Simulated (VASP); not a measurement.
VASP runs on TaN (space group Fm-3m) share one base input (PBE GGA, plane waves, VASP's PBE PAW potentials (set 64)) and change the settings named in each case.

INCAR:
```
# general
SYSTEM  = TaN
PREC    = Accurate
ENCUT   = 400
LREAL   = .False.
LASPH   = .True.

# electronic loop
EDIFF   = 1E-6
NELM    = 100
ALGO    = Normal
LMAXMIX = 6

# smearing
ISMEAR  = 0
SIGMA   = 0.2

# functional
GGA     = PE

# ions
ISIF    = 2

# output
LWAVE   = .False.
LCHARG  = .False.
```

File KPOINTS:
```
kpoints
0
G
 13 13 13
```

### POSCAR
```
TaN
1
    0.0000000000     2.1752800000     2.1752800000
    2.1752800000     0.0000000000     2.1752800000
    2.1752800000     2.1752800000     0.0000000000
Ta N
1 1
Direct
  0.5000000000   0.5000000000   0.5000000000
  0.0000000000   0.0000000000   0.0000000000
```

POTCAR, in this order: Ta_pv N (PBE.64 set). Program: vasp_std.

```csv
change,E(σ→0) (eV/atom),pressure (GPa),−TS (eV)
base run,-10.8895,14.01,-0.0119
GGA = PS,-11.6042,…,…
"GGA_COMPAT = .FALSE., LNONCOLLINEAR = .TRUE., LSORBIT = .TRUE., MAGMOM = 0.0 0.0 0.0 0.0 0.0 0.0, program vasp_ncl",-11.2230,…,…
KPOINTS 1×1×1 Γ-centred mesh,-1.1468,136.27,-0.5609
"LDAU = .TRUE., LDAUJ = 0 0, LDAUL = 2 -1, LDAUTYPE = 2, LDAUU = 5.0 0",-8.5772,30.78,-0.0122
```

**Question.** Some entries are withheld; supply them.

**Answer.** 
- GGA = PS, pressure (GPa): 3.90
- GGA = PS, −TS (eV): -0.0118
- GGA_COMPAT = .FALSE., LNONCOLLINEAR = .TRUE., LSORBIT = .TRUE., MAGMOM = 0.0 0.0 0.0 0.0 0.0 0.0, program vasp_ncl, pressure (GPa): 14.69
- GGA_COMPAT = .FALSE., LNONCOLLINEAR = .TRUE., LSORBIT = .TRUE., MAGMOM = 0.0 0.0 0.0 0.0 0.0 0.0, program vasp_ncl, −TS (eV): -0.0128

Energies of different potentials or functionals have different zeros.  Unless said otherwise, spin-orbit coupling is left out, though it shifts the bands of the heavy elements here. At 400 eV the pressure can carry a Pulay error.

Left out are runs that ran out of time, are held back, or changed the cell or the kind of run, fixed moments of cells without a moment, rows past the twelfth, gaps on odd meshes, pressures of charged cells and columns that move by less than the noise.

The structure comes from a computed database's TaN entry; how it stands against other phases isn't given here. The cell was not relaxed at this level, its lattice was scaled by up to 2.5 %. VASP warned that the highest band is occupied, so more bands are needed.
